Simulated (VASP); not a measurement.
# K₁₁S₆: saddle point by the improved dimer method

K₁₁S₆, defect, 17 atoms in the cell. PBE, improved dimer method; PAW potentials K_sv, S (PBE set).

Path: a K atom hops into a neighbouring K vacancy; Charge of the cell: -1; Atoms free in the vibrations (from 0): 0, 5, 7, 12, 14.

## Input

INCAR.step1:
```
SYSTEM = K11S6
PREC = Accurate
ENCUT = 300
EDIFF = 1E-7
ISMEAR = 0
SIGMA = 0.05
LREAL = .FALSE.
LASPH = .TRUE.
NELM = 100
ALGO = Normal
LWAVE = .FALSE.
LCHARG = .FALSE.
ISYM = 0
NELECT = 136.0
KPAR = 8
IBRION = 2
NSW = 100
ISIF = 2
EDIFFG = -0.005
POTIM = 0.5
```

INCAR.step2, as INCAR.step1 but for:
```
- EDIFF = 1E-7
- EDIFFG = -0.005
+ EDIFF = 1E-6
+ EDIFFG = -0.02
```

INCAR.step3, as INCAR.step2 but for:
```
- IBRION = 2
- NSW = 100
- ISIF = 2
- POTIM = 0.5
+ IBRION = 44
+ NSW = 600
```

INCAR.step4, as INCAR.step3 but for:
```
- EDIFF = 1E-6
- IBRION = 44
- NSW = 600
- EDIFFG = -0.02
+ EDIFF = 1E-7
+ IBRION = 5
+ NFREE = 2
+ POTIM = 0.015
+ NSW = 1
```

KPOINTS:
```
k-points
0
Gamma
  3 3 3
```

POSCAR.step1:
```
K11S6
1.0
    0.0000000000      3.7069394613      3.7069394613
    7.4138789226      0.0000000000      7.4138789226
   11.1208183839     11.1208183839      0.0000000000
K S
11 6
Direct
    0.2500000000      0.1250000000      0.4166666667
    0.2500000000      0.1250000000      0.7500000000
    0.2500000000      0.6250000000      0.0833333333
    0.2500000000      0.6250000000      0.4166666667
    0.2500000000      0.6250000000      0.7500000000
    0.7500000000      0.3750000000      0.2500000000
    0.7500000000      0.3750000000      0.5833333333
    0.7500000000      0.3750000000      0.9166666667
    0.7500000000      0.8750000000      0.2500000000
    0.7500000000      0.8750000000      0.5833333333
    0.7500000000      0.8750000000      0.9166666667
    0.0000000000      0.0000000000      0.0000000000
    0.0000000000      0.0000000000      0.3333333333
    0.0000000000      0.0000000000      0.6666666667
    0.0000000000      0.5000000000      0.0000000000
    0.0000000000      0.5000000000      0.3333333333
    0.0000000000      0.5000000000      0.6666666667
```

POSCAR.step2:
```
K11S6
1.0
    0.0000000000      3.7069394613      3.7069394613
    7.4138789226      0.0000000000      7.4138789226
   11.1208183839     11.1208183839      0.0000000000
K S
11 6
Direct
    0.2500000000      0.1250000000      0.4166666667
    0.2500000000      0.1250000000      0.7500000000
    0.2500000000      0.6250000000      0.0833333333
    0.2500000000      0.6250000000      0.4166666667
    0.2500000000      0.6250000000      0.7500000000
    1.2500000000      0.1250000000      0.0833333333
    0.7500000000      0.3750000000      0.5833333333
    0.7500000000      0.3750000000      0.9166666667
    0.7500000000      0.8750000000      0.2500000000
    0.7500000000      0.8750000000      0.5833333333
    0.7500000000      0.8750000000      0.9166666667
    0.0000000000      0.0000000000      0.0000000000
    0.0000000000      0.0000000000      0.3333333333
    0.0000000000      0.0000000000      0.6666666667
    0.0000000000      0.5000000000      0.0000000000
    0.0000000000      0.5000000000      0.3333333333
    0.0000000000      0.5000000000      0.6666666667
```

POSCAR.step3:
```
K11S6                                   
1.0
    0.0000000000      3.7069394613      3.7069394613
    7.4138789226      0.0000000000      7.4138789226
   11.1208183839     11.1208183839      0.0000000000
K S
11 6
Direct
    0.2278728411      0.1536740499      0.4084583667
    0.2355521471      0.1293302837      0.7555434301
    0.2394942580      0.6119530375      0.0970621399
    0.2456251824      0.6304635119      0.4157129423
    0.2280974880      0.6321855903      0.7567120884
    0.9871236447      0.2555354501      0.1719979893
    0.7322624200      0.3863617289      0.5872687688
    0.7270945495      0.3682050234      0.9365387867
    0.7394769504      0.9016230533      0.2437185149
    0.7414727753      0.8828332225      0.5851603904
    0.7202713548      0.8886174481      0.9284694171
   -0.0075358030      1.0064160627      1.0021160596
    0.9923918616      0.9901345129      0.3450931158
    0.9912468596      0.0076253345      0.6691756418
    0.9838901116      0.5191499503      0.9960843365
   -0.0153486889      0.5086100872      0.3416978591
   -0.0110557504      0.5037349535      0.6731769337

    0.0406851207     -0.0981806271      0.0981836801
    0.0612779766      0.0084310443     -0.0084292036
    0.0497765443      0.1009885184     -0.1009851867
    0.0380308487      0.0279602772     -0.0279607249
    0.0472850059     -0.0405058627      0.0404998956
   -0.9152924224      0.0009096947     -0.0009108972
    0.0641305626      0.0082492943     -0.0082479016
    0.0367947149     -0.0947074917      0.0947096626
    0.0518944076      0.1048797513     -0.1048779001
    0.0438764931     -0.0413555931      0.0413531108
    0.0350972107      0.0264681518     -0.0264704103
    0.1378420163      0.0112290540     -0.0112288204
    0.0153586608     -0.0120363587      0.0120363269
    0.0679351365     -0.0010936176      0.0010926002
    0.0131183969     -0.0098014172      0.0098022736
    0.1407637090      0.0075538994     -0.0075542930
    0.0714256179      0.0010112828     -0.0010122119
```

POSCAR.step4:
```
K11S6
1.0
    0.0000000000      3.7069394613      3.7069394613
    7.4138789226      0.0000000000      7.4138789226
   11.1208183839     11.1208183839      0.0000000000
K S
11 6
Selective dynamics
Direct
    0.2426472775      0.1292886908      0.4190684084  T T T
    0.2298180103      0.1294304370      0.7606833022  F F F
    0.2264356154      0.6394618930      0.0894323184  F F F
    0.2950710929      0.5991425913      0.4043590864  F F F
    0.2350618235      0.6406123979      0.7498399713  F F F
    0.9838648616      0.2581480980      0.1718969431  T T T
    0.7418272997      0.3854142859      0.5820870034  F F F
    0.7290982635      0.3851573246      0.9239604403  T T T
    0.7453143272      0.8755160862      0.2531714454  F F F
    0.7370222799      0.8741068347      0.5929758467  F F F
    0.6767789952      0.9156425718      0.9384140244  F F F
    0.9580756041      0.0246187323      0.0115937375  F F F
    0.9986084565      0.9655559487      0.3576138076  T T T
    0.9779196807      0.0135362920      0.6725983278  F F F
    0.9731708430      0.5491867358      0.9851842613  T T T
    0.0137127779      0.4902095089      0.3309417502  F F F
    0.9935049929      0.5014248717      0.6701661067  F F F
```

POSCAR.step5:
```
K11S6
1.0
    0.0000000000      3.7069394613      3.7069394613
    7.4138789226      0.0000000000      7.4138789226
   11.1208183839     11.1208183839      0.0000000000
K S
11 6
Selective dynamics
Direct
    0.2479372271      0.1212942406      0.4205124696  T T T
    0.2490663697      0.1249765200      0.7506379860  F F F
    0.2477618907      0.6319784616      0.0801727599  F F F
    0.2631510611      0.6286947955      0.4054363521  F F F
    0.2422079042      0.6192238499      0.7590462112  F F F
    0.7875974902      0.3561389255      0.2375088925  T T T
    0.7491794402      0.3796203351      0.5808005181  F F F
    0.7391087580      0.3430919257      0.9451993511  T T T
    0.7435205613      0.9170475794      0.2262872762  F F F
    0.7481818341      0.8678374573      0.5893206522  F F F
    0.7238719806      0.8901572200      0.9239802653  F F F
    0.0217659486      0.9923842889      0.9905663195  F F F
    0.9879155107      0.9923601425      0.3464827064  T T T
    0.9987925003      0.0017265581      0.6663208307  F F F
    0.9883585711      0.5147267500      0.9979428960  T T T
    0.0091233115      0.4959905021      0.3299242773  F F F
    0.0024596406      0.4977504480      0.6665269027  F F F
```

Commands (each step's output is kept before the next begins):
```
cat potpaw_PBE.64/K_sv/POTCAR potpaw_PBE.64/S/POTCAR > POTCAR
cp INCAR.step1 INCAR
cp POSCAR.step1 POSCAR
mpirun -np 8 vasp_std > vasp.out
cp INCAR.step2 INCAR
cp POSCAR.step2 POSCAR
mpirun -np 8 vasp_std > vasp.out
# the block under the positions in POSCAR is the starting axis: the straight line between the two relaxed ends
cp INCAR.step3 INCAR
cp POSCAR.step3 POSCAR
mpirun -np 8 vasp_std > vasp.out
# POSCAR: the saddle point
cp INCAR.step4 INCAR
cp POSCAR.step4 POSCAR
mpirun -np 8 vasp_std > vasp.out
# POSCAR: the relaxed minimum
cp POSCAR.step5 POSCAR
mpirun -np 8 vasp_std > vasp.out
```

## Result

- Barrier (eV): 0.286
- Barrier with zero-point energies (eV): 0.281
- Imaginary frequency (cm⁻¹): 45
- Imaginary modes at the saddle: 1
- Attempt frequency (THz): 3.7
- Force evaluations of the dimer: 73
- Largest force left (eV/Å): 0.0140
- Ionic steps, all stages: 168
- Electronic steps, all stages: 1308

Vibrations (cm⁻¹; a negative value is imaginary):

| Mode | Minimum | Saddle |
|---|---|---|
| 1 | 192 | 224 |
| 2 | 179 | 201 |
| 3 | 163 | 162 |
| 4 | 155 | 160 |
| 5 | 155 | 134 |
| 6 | 143 | 133 |
| 7 | 131 | 131 |
| 8 | 125 | 122 |
| 9 | 110 | 117 |
| 10 | 103 | 111 |
| 11 | 100 | 103 |
| 12 | 95 | 78 |
| 13 | 72 | 75 |
| 14 | 72 | 38 |
| 15 | 70 | -45 |

Harmonic rate, classical:

| Temperature (K) | Jumps per second |
|---|---|
| 300 | 5.9e+07 |
| 600 | 1.5e+10 |

The cell is K2S (18 atoms) with one K atom missing.

Limits: the cell holds 17 atoms, so the vacancy or interstitial meets its own images and the barrier isn't that of a lone defect; the cell is charged against a uniform background; the barrier compares two equally charged cells; the attempt frequency counts five atoms alone, the hopping one and four around it, while all others are held.

VASP 6.6.1 took 5455 s on 8 cores (Intel Xeon 6975P-C (Granite Rapids)), a shared host.
